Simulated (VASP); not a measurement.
# TmN (Fm-3m) in VASP: further runs

TmN is run at these levels: PBEsol+U, LDA+U; tasks: single point.

Program: VASP 6.6.1. These are calculated values, not measurements. Logs are shortened: lines on timing, memory, paths and dates and some standing lists are left out, and cuts for length are marked.

### Step 1. The cell of the first run

The structure is cubic, space group Fm-3m (No. 225). Conventional cell: a = 4.809 Å, b = 4.809 Å, c = 4.809 Å, α = 90.00°, β = 90.00°, γ = 90.00°. Within 3.2 Å of Tm (site symmetry m-3m) lie 6 N at 2.40 Å. N (site symmetry m-3m) has 6 Tm at 2.40 Å within 3.2 Å.

### Step 2. Single point, PBEsol+U, collinear spin, ferromagnetic start

The input, INCAR:

```
SYSTEM = TmN
PREC = Accurate
ENCUT = 600
EDIFF = 1E-6
ISMEAR = 0
SIGMA = 0.05
LREAL = .False.
LASPH = .True.
NELM = 200
ALGO = Normal
ISIF = 2
LWAVE = .False.
LCHARG = .False.
ISPIN = 2
MAGMOM = 1 0
LORBIT = 11
NUPDOWN = 1.0
LMAXMIX = 6
LDAU = .True.
LDAUTYPE = 2
LDAUL = 3 -1
LDAUU = 6 0
LDAUJ = 0 0
LDAUPRINT = 1
GGA = PS
NBANDS = 25
GGA_COMPAT = .False.
```

The input, KPOINTS:

```
regular mesh
0
Gamma
  7 7 7
  0 0 0
```

The input, POSCAR:

```
TmN
1.0
    0.0000000000      2.4044996600      2.4044996600
    2.4044996600      0.0000000000      2.4044996600
    2.4044996600      2.4044996600      0.0000000000
Tm N
1 1
Direct
    0.5000000000      0.5000000000      0.5000000000
    0.0000000000      0.0000000000      0.0000000000
```

Potentials or basis: VASP PAW PBE potentials, release 64 (Tm, N).

Launch:

```
cat potpaw_PBE.64/Tm/POTCAR potpaw_PBE.64/N/POTCAR > POTCAR
mpirun -np 1 vasp_std > vasp.out
```

OUTCAR:

```text
SYSTEM = TmN
   PREC = Accurate
   ENCUT = 600
   EDIFF = 1E-6
   ISMEAR = 0
   LREAL = .False.
   LASPH = .True.
   NELM = 200
   ISIF = 2
   ISPIN = 2
   LORBIT = 11
   NUPDOWN = 1.0
   GGA = PS

 ion  position               nearest neighbor table
   1  0.500  0.500  0.500-   2 2.40   2 2.40   2 2.40   2 2.40   2 2.40   2 2.40
   2  0.000  0.000  0.000-   1 2.40   1 2.40   1 2.40   1 2.40   1 2.40   1 2.40

  LATTYP: Found a face centered cubic cell.
 ALAT       =     4.8089993200

  Lattice vectors:

 A1 = (   0.0000000000,   2.4044996600,   2.4044996600)
 A2 = (   2.4044996600,   0.0000000000,   2.4044996600)
 A3 = (   2.4044996600,   2.4044996600,   0.0000000000)

Analysis of symmetry for initial positions (statically):
=====================================================================
 Subroutine PRICEL returns:
 Original cell was already a primitive cell.

 Routine SETGRP: Setting up the symmetry group for a
 face centered cubic supercell.

 Subroutine GETGRP returns: Found 48 space group operations
 (whereof 48 operations were pure point group operations)
 out of a pool of 48 trial point group operations.

The static configuration has the point symmetry O_h .

Analysis of symmetry for dynamics (positions and initial velocities):
=====================================================================
 Subroutine PRICEL returns:
 Original cell was already a primitive cell.

 Routine SETGRP: Setting up the symmetry group for a
 face centered cubic supercell.

 Subroutine GETGRP returns: Found 48 space group operations
 (whereof 48 operations were pure point group operations)
 out of a pool of 48 trial point group operations.

The dynamic configuration has the point symmetry O_h .

Analysis of structural, dynamic, and magnetic symmetry:
=====================================================================
 Subroutine PRICEL returns:
 Original cell was already a primitive cell.

 Routine SETGRP: Setting up the symmetry group for a
 face centered cubic supercell.

 Subroutine GETGRP returns: Found 48 space group operations
 (whereof 48 operations were pure point group operations)
 out of a pool of 48 trial point group operations.

The overall configuration has the point symmetry O_h .

 Subroutine INISYM returns: Found 48 space group operations
 (whereof 48 operations are pure point group operations),
 and found     1 'primitive' translations

----------------------------------------------------------------------------------------

                                     Primitive cell

  volume of cell :      27.8038

  direct lattice vectors                    reciprocal lattice vectors
     0.000000000  2.404499660  2.404499660    -0.207943469  0.207943469  0.207943469
     2.404499660  0.000000000  2.404499660     0.207943469 -0.207943469  0.207943469
     2.404499660  2.404499660  0.000000000     0.207943469  0.207943469 -0.207943469

  length of vectors
[... 120 lines left out ...]

 onsite density matrix

spin component  1

  0.9903 -0.0000 -0.0018  0.0000 -0.0000  0.0000 -0.0000
 -0.0000  0.9918  0.0000 -0.0000 -0.0000  0.0000 -0.0000
 -0.0018  0.0000  0.9912 -0.0000  0.0000  0.0000  0.0000
  0.0000 -0.0000 -0.0000  0.9889 -0.0000 -0.0000 -0.0000
 -0.0000 -0.0000  0.0000 -0.0000  0.9912  0.0000  0.0018
  0.0000  0.0000  0.0000 -0.0000  0.0000  0.9926 -0.0000
 -0.0000 -0.0000  0.0000 -0.0000  0.0018 -0.0000  0.9903

spin component  2

  0.6861  0.0000 -0.2393 -0.0000 -0.0000 -0.0000 -0.0000
  0.0000  0.9896  0.0000  0.0000 -0.0000 -0.0000  0.0000
 -0.2393  0.0000  0.8096 -0.0000  0.0000  0.0000  0.0000
 -0.0000  0.0000 -0.0000  0.5007 -0.0000 -0.0000 -0.0000
 -0.0000 -0.0000  0.0000 -0.0000  0.8096 -0.0000  0.2393
 -0.0000 -0.0000  0.0000 -0.0000 -0.0000  0.9950 -0.0000
 -0.0000  0.0000  0.0000 -0.0000  0.2393 -0.0000  0.6861

 occupancies and eigenvectors

  o =  0.5007  v =  0.0000  0.0000  0.0000  0.0000  0.0000  0.0000  0.0000  0.0000  0.0000 -0.0000  1.0000 -0.0028  0.0000  0.0036      0.0000  0.0000  0.0000  0.0000  0.0000  0.0000  0.0000  0.0000  0.0000  0.0000  0.0000  0.0000  0.0000  0.0000
  o =  0.5007  v =  0.0000  0.0000  0.0000  0.0000  0.0000  0.0000  0.0000  0.0000  0.0000 -0.0000  0.0045  0.6124 -0.0000 -0.7906      0.0000  0.0000  0.0000  0.0000  0.0000  0.0000  0.0000  0.0000  0.0000  0.0000  0.0000  0.0000  0.0000  0.0000
  o =  0.5007  v =  0.0000  0.0000  0.0000  0.0000  0.0000  0.0000  0.0000 -0.7906  0.0000 -0.6124 -0.0000 -0.0000 -0.0000 -0.0000      0.0000  0.0000  0.0000  0.0000  0.0000  0.0000  0.0000  0.0000  0.0000  0.0000  0.0000  0.0000  0.0000  0.0000
  o =  0.9889  v =  0.0082 -0.0000  0.0064  0.0944  0.6096 -0.0000 -0.7870  0.0000  0.0000  0.0000  0.0000  0.0000  0.0000  0.0000      0.0000  0.0000  0.0000  0.0000  0.0000  0.0000  0.0000  0.0000  0.0000  0.0000  0.0000  0.0000  0.0000  0.0000
  o =  0.9889  v =  0.7905 -0.0000  0.6123 -0.0043 -0.0062 -0.0000  0.0079  0.0000  0.0000  0.0000  0.0000  0.0000  0.0000  0.0000      0.0000  0.0000  0.0000  0.0000  0.0000  0.0000  0.0000  0.0000  0.0000  0.0000  0.0000  0.0000  0.0000  0.0000
  o =  0.9889  v =  0.0026  0.0000  0.0020  0.9955 -0.0578  0.0000  0.0746  0.0000  0.0000  0.0000  0.0000  0.0000  0.0000  0.0000      0.0000  0.0000  0.0000  0.0000  0.0000  0.0000  0.0000  0.0000  0.0000  0.0000  0.0000  0.0000  0.0000  0.0000
  o =  0.9896  v =  0.0000  0.0000  0.0000  0.0000  0.0000  0.0000  0.0000  0.0000 -1.0000 -0.0000  0.0000  0.0000 -0.0000  0.0000      0.0000  0.0000  0.0000  0.0000  0.0000  0.0000  0.0000  0.0000  0.0000  0.0000  0.0000  0.0000  0.0000  0.0000
  o =  0.9918  v =  0.0000  1.0000 -0.0000 -0.0000 -0.0000 -0.0000 -0.0000  0.0000  0.0000  0.0000  0.0000  0.0000  0.0000  0.0000      0.0000  0.0000  0.0000  0.0000  0.0000  0.0000  0.0000  0.0000  0.0000  0.0000  0.0000  0.0000  0.0000  0.0000
  o =  0.9926  v = -0.0000 -0.0000  0.0000  0.0000 -0.0006 -1.0000 -0.0004  0.0000  0.0000  0.0000  0.0000  0.0000  0.0000  0.0000      0.0000  0.0000  0.0000  0.0000  0.0000  0.0000  0.0000  0.0000  0.0000  0.0000  0.0000  0.0000  0.0000  0.0000
  o =  0.9926  v =  0.0067  0.0000 -0.0087 -0.0000  0.7905 -0.0007  0.6123  0.0000  0.0000  0.0000  0.0000  0.0000  0.0000  0.0000      0.0000  0.0000  0.0000  0.0000  0.0000  0.0000  0.0000  0.0000  0.0000  0.0000  0.0000  0.0000  0.0000  0.0000
  o =  0.9926  v =  0.6123 -0.0000 -0.7905  0.0000 -0.0087 -0.0000 -0.0067  0.0000  0.0000  0.0000  0.0000  0.0000  0.0000  0.0000      0.0000  0.0000  0.0000  0.0000  0.0000  0.0000  0.0000  0.0000  0.0000  0.0000  0.0000  0.0000  0.0000  0.0000
  o =  0.9950  v =  0.0000  0.0000  0.0000  0.0000  0.0000  0.0000  0.0000  0.0000  0.0000 -0.0000 -0.0000  0.7906  0.0014  0.6124      0.0000  0.0000  0.0000  0.0000  0.0000  0.0000  0.0000  0.0000  0.0000  0.0000  0.0000  0.0000  0.0000  0.0000
  o =  0.9950  v =  0.0000  0.0000  0.0000  0.0000  0.0000  0.0000  0.0000 -0.6124  0.0000  0.7906  0.0000  0.0000  0.0000  0.0000      0.0000  0.0000  0.0000  0.0000  0.0000  0.0000  0.0000  0.0000  0.0000  0.0000  0.0000  0.0000  0.0000  0.0000
  o =  0.9950  v =  0.0000  0.0000  0.0000  0.0000  0.0000  0.0000  0.0000  0.0000 -0.0000 -0.0000 -0.0000 -0.0011  1.0000 -0.0008      0.0000  0.0000  0.0000  0.0000  0.0000  0.0000  0.0000  0.0000  0.0000  0.0000  0.0000  0.0000  0.0000  0.0000

 number of electron      27.9999996 magnetization       0.9999999

 Free energy of the ion-electron system (eV)
  ---------------------------------------------------
  ext. energy  EPLUGINS =         0.00000000
  ---------------------------------------------------
  free energy    TOTEN  =       -12.79767220 eV

  energy without entropy =      -12.78274916  energy(sigma->0) =      -12.79021068

 E-fermi :   4.1252     XC(G=0): -12.3702

 val. band max:        4.1205496429   @ k =   0.4286   0.1429   0.0000
 cond. band min:       1.9671179418   @ k =   0.4286   0.2857   0.1429
 fundamental gap:     -2.1534317011
 Fermi energy:         1.9611641834

 spin component 1

 k-point     1 :       0.0000    0.0000    0.0000
  band No.  band energies     occupation
      1     -45.9276      1.00000
      2     -18.7486      1.00000
      3     -18.7486      1.00000
      4     -18.7486      1.00000
      5     -10.4092      1.00000
      6      -0.7244      1.00000
[... 549 lines left out ...]
     24      20.3978      0.00000
     25      23.7754      0.00000
 Fermi energy:         4.1252264381

 spin component 2

 k-point     1 :       0.0000    0.0000    0.0000
  band No.  band energies     occupation
      1     -45.3275      1.00000
      2     -18.3384      1.00000
      3     -18.3384      1.00000
      4     -18.3384      1.00000
      5     -10.8491      1.00000
      6       1.0807      1.00000
[... 549 lines left out ...]
     24      20.3404      0.00000
     25      23.7059      0.00000

------------------------ aborting loop because EDIFF is reached ----------------------------------------

  FORCE on cell =-STRESS in cart. coord.  units (eV):
  Direction    XX          YY          ZZ          XY          YZ          ZX
  --------------------------------------------------------------------------------------
  -------------------------------------------------------------------------------------
  Total       -0.3930664     -0.3930664     -0.3930664     -0.0000000     -0.0000000     -0.0000000
  in kB      -22.6502188    -22.6502188    -22.6502188     -0.0000000     -0.0000000     -0.0000000
  external PRESSURE =     -22.6502188 kB  Pullay stress =       0.0000000 kB

 VOLUME and BASIS-vectors are now :
 -----------------------------------------------------------------------------
  energy-cutoff  :      600.00
  volume of cell :       27.80
      direct lattice vectors                 reciprocal lattice vectors
     0.000000000  2.404499660  2.404499660    -0.207943469  0.207943469  0.207943469
     2.404499660  0.000000000  2.404499660     0.207943469 -0.207943469  0.207943469
     2.404499660  2.404499660  0.000000000     0.207943469  0.207943469 -0.207943469

 POSITION                                       TOTAL-FORCE (eV/Angst)
 -----------------------------------------------------------------------------------
      2.40450      2.40450      2.40450         0.000000      0.000000      0.000000
      0.00000      0.00000      0.00000        -0.000000     -0.000000     -0.000000
 -----------------------------------------------------------------------------------
    total drift:                                0.000000      0.000000      0.000000

  FREE ENERGIE OF THE ION-ELECTRON SYSTEM (eV)
  ---------------------------------------------------
  free  energy   TOTEN  =       -12.7976721983 eV

  energy  without entropy=      -12.7827491625  energy(sigma->0) =      -12.79021068

 total charge

# of ion       s       p       d       f       tot
--------------------------------------------------
    1        2.136   6.079   0.599  12.400  21.213
    2        1.251   2.350   0.000   0.000   3.601
--------------------------------------------------
tot          3.386   8.429   0.599  12.400  24.814

 magnetization (x)

# of ion       s       p       d       f       tot
--------------------------------------------------
    1        0.004  -0.032  -0.024   1.458   1.407
    2       -0.007  -0.252   0.000   0.000  -0.259
--------------------------------------------------
tot         -0.003  -0.284  -0.024   1.458   1.147
```

Run time: 79 s. Hardware: 1 thread of Intel Xeon 8481C, shared host; peak memory 0.2 GiB.

What came out:

| Property | Result |
| --- | --- |
| Free energy | -12.7977 eV |
| Pressure | -2.3 GPa |
| Net moment | 1.00 μB per cell |
| Site moments | Tm +1.41; N -0.26 μB |
| Valence electrons inside the program's atomic spheres | Tm 21.21; N 3.60 |

Eigenvalues of the final occupation matrices:
```csv
site,spin,trace,eigenvalues
site 1 f,1,6.94,0.99 0.99 0.99 0.99 0.99 0.99 0.99
site 1 f,2,5.48,0.50 0.50 0.50 0.99 0.99 0.99 0.99
```

Caveat: the magnetic or orbital state may not be the lowest; the PAW data sets were made with another functional, which shifts forces and pressure a little; spin-orbit coupling is left out, which moves the levels of the heavy elements; the total moment is fixed, so each spin has its own Fermi level and the state may be an excited one.

### Step 3. Single point, PBEsol+U, collinear spin, ferromagnetic start

The input, INCAR:

```
SYSTEM = TmN
PREC = Accurate
ENCUT = 600
EDIFF = 1E-6
ISMEAR = 0
SIGMA = 0.05
LREAL = .FALSE.
LASPH = .TRUE.
NELM = 200
ALGO = Normal
ISIF = 2
LWAVE = .FALSE.
LCHARG = .TRUE.
ISPIN = 2
MAGMOM = -2.24 0
LORBIT = 11
LMAXMIX = 6
LDAU = .TRUE.
LDAUTYPE = 2
LDAUL = 3 -1
LDAUU = 6 0
LDAUJ = 0 0
LDAUPRINT = 1
GGA = PS
LELF = .TRUE.
LVHAR = .TRUE.
NBANDS = 25
GGA_COMPAT = .FALSE.
```

The input, KPOINTS:

```
regular mesh
0
G
  7 7 7
  0 0 0
```

POSCAR is that of step 2.

Potentials or basis: VASP PAW PBE potentials, release 64 (Tm, N).

Launch:

```
cat potpaw_PBE.64/Tm/POTCAR potpaw_PBE.64/N/POTCAR > POTCAR
mpirun -np 1 vasp_std > vasp.out
```

OUTCAR:

```text
SYSTEM = TmN
   PREC = Accurate
   ENCUT = 600
   EDIFF = 1E-6
   ISMEAR = 0
   LREAL = .FALSE.
   LASPH = .TRUE.
   NELM = 200
   ISIF = 2
   ISPIN = 2
   LORBIT = 11
   GGA = PS

 ion  position               nearest neighbor table
   1  0.500  0.500  0.500-   2 2.40   2 2.40   2 2.40   2 2.40   2 2.40   2 2.40
   2  0.000  0.000  0.000-   1 2.40   1 2.40   1 2.40   1 2.40   1 2.40   1 2.40

  LATTYP: Found a face centered cubic cell.
 ALAT       =     4.8089993200
[... 1375 lines left out ...]
  external PRESSURE =     -59.3200520 kB  Pullay stress =       0.0000000 kB

 VOLUME and BASIS-vectors are now :
 -----------------------------------------------------------------------------
  energy-cutoff  :      600.00
  volume of cell :       27.80
      direct lattice vectors                 reciprocal lattice vectors
     0.000000000  2.404499660  2.404499660    -0.207943469  0.207943469  0.207943469
     2.404499660  0.000000000  2.404499660     0.207943469 -0.207943469  0.207943469
     2.404499660  2.404499660  0.000000000     0.207943469  0.207943469 -0.207943469

 POSITION                                       TOTAL-FORCE (eV/Angst)
 -----------------------------------------------------------------------------------
      2.40450      2.40450      2.40450         0.000000     -0.000000     -0.000000
      0.00000      0.00000      0.00000        -0.000000      0.000000      0.000000
 -----------------------------------------------------------------------------------
    total drift:                                0.000000      0.000000      0.000000

  FREE ENERGIE OF THE ION-ELECTRON SYSTEM (eV)
  ---------------------------------------------------
  free  energy   TOTEN  =       -13.5035024893 eV

  energy  without entropy=      -13.4857686379  energy(sigma->0) =      -13.49463556

 total charge

# of ion       s       p       d       f       tot
--------------------------------------------------
    1        2.145   6.086   0.645  12.192  21.068
    2        1.236   2.393   0.000   0.000   3.629
--------------------------------------------------
tot          3.381   8.479   0.645  12.192  24.697

 magnetization (x)

# of ion       s       p       d       f       tot
--------------------------------------------------
    1       -0.002   0.009  -0.019  -1.832  -1.844
    2       -0.003  -0.096   0.000   0.000  -0.098
--------------------------------------------------
tot         -0.005  -0.087  -0.019  -1.832  -1.943
```

OSZICAR:

```text
N       E                     dE             d eps       ncg     rms          rms(c)
DAV:   1     0.173158288293E+03    0.17316E+03   -0.10001E+04  2909   0.772E+03
DAV:   2     0.134173339454E+02   -0.15974E+03   -0.14368E+03  2672   0.801E+02
DAV:   3    -0.100687689294E+02   -0.23486E+02   -0.22621E+02  2569   0.139E+02
DAV:   4    -0.142466842526E+02   -0.41779E+01   -0.41232E+01  3598   0.474E+01
[... 17 lines left out ...]
DAV:  22    -0.135035118723E+02   -0.21116E-04   -0.80114E-05  2606   0.573E-01    0.205E-01
DAV:  23    -0.135035004013E+02    0.11471E-04   -0.15462E-04  2879   0.422E-01    0.215E-01
DAV:  24    -0.135035059864E+02   -0.55852E-05   -0.43970E-05  3419   0.159E-01    0.269E-01
DAV:  25    -0.135035025140E+02    0.34724E-05   -0.10543E-05  3027   0.118E-01    0.151E-01
DAV:  26    -0.135035024893E+02    0.24743E-07   -0.12595E-06  2274   0.235E-02
   1 F= -.13503502E+02 E0= -.13494636E+02  d E =-.177339E-01  mag=    -1.9999
```

Run time: 75 s. Hardware: 1 thread of Intel Xeon (Emerald Rapids), shared host; peak memory 0.21 GiB.

Results:

```
Free energy                                           : -13.5035 eV
Pressure                                              : -5.9 GPa
Band gap on the k mesh                                : zero (filled and empty bands overlap)
Net moment                                            : -2.00 μB per cell
Site moments                                          : Tm -1.84; N -0.10 μB
Valence electrons inside the program's atomic spheres : Tm 21.07; N 3.63
```

Eigenvalues of the final occupation matrices:
```csv
site,spin,trace,eigenvalues
site 1 f,1,5.19,0.40 0.40 0.40 0.99 1.00 1.00 1.00
site 1 f,2,7.02,1.00 1.00 1.00 1.00 1.01 1.01 1.01
```

Caveat: the magnetic or orbital state may not be the lowest; the cell stands under tension; the PAW data sets were made with another functional, which shifts forces and pressure a little; spin-orbit coupling is left out, which moves the levels of the heavy elements. The state reached can hang on the start; a lower one may exist.

### Step 4. Single point, LDA+U, collinear spin, ferromagnetic start

The input, INCAR:

```
SYSTEM = TmN
ALGO     = Normal         ! electronic algorithm
EDIFF    = 1E-6           ! SCF threshold, eV
ENCUT    = 600            ! plane-wave cutoff, eV
GGA      = CA             ! functional
GGA_COMPAT= .False.      
ISIF     = 2              ! what is computed and relaxed
ISMEAR   = 0              ! smearing method
ISPIN    = 2              ! spin polarisation
LASPH    = .True.         ! aspherical terms in the spheres
LCHARG   = .False.        ! write CHGCAR
LDAU     = .True.         ! DFT+U
LDAUJ    = 0 0          
LDAUL    = 3 -1           ! shell
LDAUPRINT= 1            
LDAUTYPE = 2            
LDAUU    = 5 0            ! U, eV
LMAXMIX  = 6              ! l up to which the mixer works
LORBIT   = 11             ! projections on sites
LREAL    = .False.        ! projectors in reciprocal space
LWAVE    = .False.        ! write WAVECAR
MAGMOM   = -0.37 0        ! initial moments
NBANDS   = 25             ! bands
NELM     = 200            ! most SCF steps
PREC     = Accurate       ! precision mode
SIGMA    = 0.05           ! smearing width, eV
```

The input, KPOINTS:

```
k-points
0
Gamma
  7 7 7
  0 0 0
```

POSCAR is that of step 3.

Launch:

```
cat potpaw_PBE.64/Tm/POTCAR potpaw_PBE.64/N/POTCAR > POTCAR
mpirun -np 1 vasp_std > vasp.out
```

Run time: 51 s. Hardware: 1 thread of Intel Xeon 8481C, shared host; peak memory 0.18 GiB.

It converged, with:

```
Free energy                                           : -14.6278 eV
Pressure                                              : -9.8 GPa
Band gap on the k mesh                                : zero (filled and empty bands overlap)
Net moment                                            : -1.98 μB per cell
Site moments                                          : Tm -1.80; N -0.11 μB
Valence electrons inside the program's atomic spheres : Tm 21.04; N 3.62
```

Levels at points of the mesh, in eV from the Fermi level:
Spin up:
```
           k point  band 10  band 11  band 12  band 13  band 14  band 15  band 16  band 17
(0.00, 0.00, 0.00)    -1.12    -1.12    -1.12     1.30     1.30     1.30     3.75     3.75
```
Spin down:
| k point | band 11 | band 12 | band 13 | band 14 | band 15 | band 16 | band 17 | band 18 | band 19 | band 20 |
| --- | --- | --- | --- | --- | --- | --- | --- | --- | --- | --- |
| (0.00, 0.00, 0.00) | -3.95 | -3.92 | 0.05 | 0.05 | 0.05 | 3.62 | 3.62 | 3.62 | 3.92 | 5.80 |

Eigenvalues of the final occupation matrices:
```
    site  spin  trace                         eigenvalues
site 1 f     1   5.23  0.42 0.42 0.42 0.99 1.00 1.00 1.00
site 1 f     2   7.01  1.00 1.00 1.00 1.00 1.01 1.01 1.01
```

Caveat: the magnetic or orbital state may not be the lowest; the cell stands under tension; the PAW data sets were made with another functional, which shifts forces and pressure a little; spin-orbit coupling is left out, which moves the levels of the heavy elements. The state reached can hang on the start; a lower one may exist.

(Continued in part 2 of 2.)
